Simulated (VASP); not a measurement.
```xyz
12
Lattice="4.2219 0.0000 0.0000 -2.1110 3.6563 0.0000 0.0000 0.0000 28.6704" Properties=species:S:1:pos:R:3 pbc="T T T"
Cd     0.0000     0.0000     0.0000
Cd     2.1110     1.2188    21.5014
Cd     0.0000     2.4375     7.1690
Cd     0.0000     0.0000    14.3352
I      0.0000     0.0000     8.8640
I      0.0000     0.0000    19.8064
I      2.1110     1.2188    12.6465
I      0.0000     2.4375    16.0239
I      0.0000     2.4375    23.1981
I      2.1110     1.2188     5.4723
I      2.1110     1.2188    26.9817
I      0.0000     2.4375     1.6887
```

Computed with PBE GGA, VASP's PBE PAW potentials (set 64) (plane waves; VASP). Run with 300 eV cut-off, 5×5×1 Γ-centred mesh, Gaussian smearing of 0.010 eV, potentials Cd I.

At this cut-off the stress carries a Pulay error, which pulls relaxed volumes low.

Give the stress tensor in GPa (positive for a compressed cell).

```
2.52  0.00  0.00
0.00  2.52  0.00
0.00  0.00  2.19
```
The pressure is its mean diagonal, 2.41 GPa.

The structure comes from a computed database's CdI2 entry; how it stands against other phases isn't given here. The cell was not relaxed at this level.
